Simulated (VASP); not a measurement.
OSZICAR of a VASP run on Mg2Sn (antifluorite):

### OSZICAR
```
       N       E                     dE             d eps       ncg     rms          rms(c)
DAV:   1     0.857531911878E+02    0.85753E+02   -0.85256E+03   910   0.144E+03
DAV:   2    -0.130543092585E+01   -0.87059E+02   -0.85594E+02   925   0.307E+02
DAV:   3    -0.790761845122E+01   -0.66022E+01   -0.65138E+01  1208   0.829E+01
DAV:   4    -0.806720158793E+01   -0.15958E+00   -0.15952E+00  1015   0.141E+01
DAV:   5    -0.807377231074E+01   -0.65707E-02   -0.65707E-02  1303   0.273E+00    0.323E+00
DAV:   6    -0.781568359984E+01    0.25809E+00   -0.26401E-01  1050   0.222E+00    0.179E+00
DAV:   7    -0.773966044074E+01    0.76023E-01   -0.22234E-01  1100   0.328E+00    0.438E-01
DAV:   8    -0.774047439275E+01   -0.81395E-03   -0.14468E-02  1035   0.155E+00    0.165E-01
DAV:   9    -0.774082798302E+01   -0.35359E-03   -0.96580E-04  1103   0.422E-01    0.307E-02
DAV:  10    -0.774085723480E+01   -0.29252E-04   -0.79416E-05  1051   0.597E-02    0.131E-02
DAV:  11    -0.774088503912E+01   -0.27804E-04   -0.69035E-05   990   0.558E-02    0.590E-03
DAV:  12    -0.774088593389E+01   -0.89477E-06   -0.10873E-06  1217   0.136E-02    0.346E-03
DAV:  13    -0.774088714081E+01   -0.12069E-05   -0.11157E-06  1000   0.477E-03    0.211E-04
DAV:  14    -0.774088696861E+01    0.17219E-06   -0.10884E-08   735   0.978E-04    0.151E-04
DAV:  15    -0.774088691115E+01    0.57459E-07   -0.11891E-08   655   0.104E-03
   1 F= -.77408869E+01 E0= -.77408869E+01  d E =0.000000E+00
```

**Question.** Which electronic solver shows in the log?

**Answer.** It is blocked Davidson (ALGO = Normal, or the opening steps of other solvers). The INCAR had ALGO = Normal.

**Question.** Can the final energy be trusted as converged?

**Answer.** Self-consistency was reached. It stopped with EDIFF = 1E-7, NELM = 100 (AM05 GGA, plane waves, VASP's PBE PAW potentials (set 64)).

The compound is Mg2Sn in the antifluorite structure. The cell was not relaxed at this level.
